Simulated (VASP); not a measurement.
OSZICAR of a VASP run on SnS2 (1T layered):

File OSZICAR:
```
       N       E                     dE             d eps       ncg     rms          rms(c)
DAV:   1     0.182079314548E+03    0.18208E+03   -0.11079E+04  1191   0.152E+03
DAV:   2     0.428205133326E+01   -0.17780E+03   -0.17523E+03  1345   0.368E+02
DAV:   3    -0.141720472138E+02   -0.18454E+02   -0.18183E+02  1521   0.117E+02
DAV:   4    -0.147134199100E+02   -0.54137E+00   -0.54075E+00  1475   0.212E+01
DAV:   5    -0.147283925391E+02   -0.14973E-01   -0.14970E-01  1818   0.344E+00    0.848E+00
DAV:   6    -0.143079144574E+02    0.42048E+00   -0.98998E-01  1830   0.121E+01    0.592E+00
DAV:   7    -0.142740675791E+02    0.33847E-01   -0.26952E-01  1579   0.403E+00    0.154E+00
DAV:   8    -0.142712215139E+02    0.28461E-02   -0.27200E-02  1583   0.178E+00    0.606E-01
DAV:   9    -0.142712084131E+02    0.13101E-04   -0.19630E-03  1510   0.363E-01    0.129E-01
DAV:  10    -0.142712096006E+02   -0.11874E-05   -0.25448E-04  1705   0.121E-01    0.737E-02
DAV:  11    -0.142712330049E+02   -0.23404E-04   -0.42385E-05  1424   0.424E-02    0.121E-02
DAV:  12    -0.142712344079E+02   -0.14030E-05   -0.21091E-06  1672   0.116E-02    0.120E-02
DAV:  13    -0.142712355030E+02   -0.10951E-05   -0.19479E-06  1397   0.983E-03    0.194E-03
DAV:  14    -0.142712355011E+02    0.18231E-08   -0.93364E-08  1313   0.207E-03
   1 F= -.14271236E+02 E0= -.14271236E+02  d E =0.000000E+00
```

Question: Which electronic solver shows in the log?

Answer: It is blocked Davidson (ALGO = Normal, or the opening steps of other solvers). The INCAR had ALGO = Normal.

Question: Can the final energy be trusted as converged?

Answer: Self-consistency was reached. It stopped with EDIFF = 1E-7, NELM = 100 (PBEsol GGA, plane waves, VASP's PBE PAW potentials (set 64)). Without a dispersion term in the relaxation, distances and binding between the weakly bound layers, chains or molecules are unreliable, and so is what depends on them.

The compound is SnS2 in the 1T layered structure. It was relaxed first.
